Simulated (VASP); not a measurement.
Input of a VASP 6.6.1 run:

File INCAR:

```
PREC = Accurate ; ENCUT = 520
EDIFF = 1E-7 ; ISMEAR = 0
SIGMA = 0.1 ; LREAL = F
LASPH = T ; NELM = 80
ALGO = Fast ; ISIF = 2
LWAVE = F ; LCHARG = F
LDIPOL = T ; IDIPOL = 3
DIPOL = 0.5 0.5 0.500 ; GGA = PE
IVDW = 12 ; NBANDS = 20
```

The input KPOINTS:

```
Automatic mesh
0
Gamma
  12 12 1
```

The input POSCAR:

```
SnTeSe
1.0
    3.9285139787      0.0000000000      0.0000000000
   -1.9642569893      3.4021929047      0.0000000000
    0.0000000000      0.0000000000     32.0000000000
Sn Se Te
1 1 1
Direct
    0.0000000000      0.0000000000      0.5032648483
    0.3333333333      0.6666666667      0.5521088728
    0.6666666667      0.3333333333      0.4446262790
```

Potentials or basis: VASP PAW PBE potentials, release 64 (Sn_d, Se, Te).

Run with:

```bash
$ cat potpaw_PBE.64/Sn_d/POTCAR potpaw_PBE.64/Se/POTCAR potpaw_PBE.64/Te/POTCAR > POTCAR
$ mpirun -np 1 vasp_std > vasp.out
```

**Question.** Predict the largest force.

**Answer.** 0.105 eV/Å.

**Question.** What does it give for the dispersion energy per atom?

**Answer.** -0.274 eV.

**Question.** What does it give for the band gap on the k mesh?

**Answer.** None (metal or under the smearing width).

Forces on the atoms (eV/Å):
```
Sn   0.000  0.000 -0.105
Se   0.000  0.000  0.032
Te   0.000  0.000  0.072
```

The run has no spin-orbit coupling, so splittings on Te are missing.

Cost: the PBE+D3(BJ) single point behind this (3 atoms in its input) took 3.4 min on one MPI rank of AMD EPYC 9R45 (Zen 5). The host was shared with other jobs, which can slow a run.
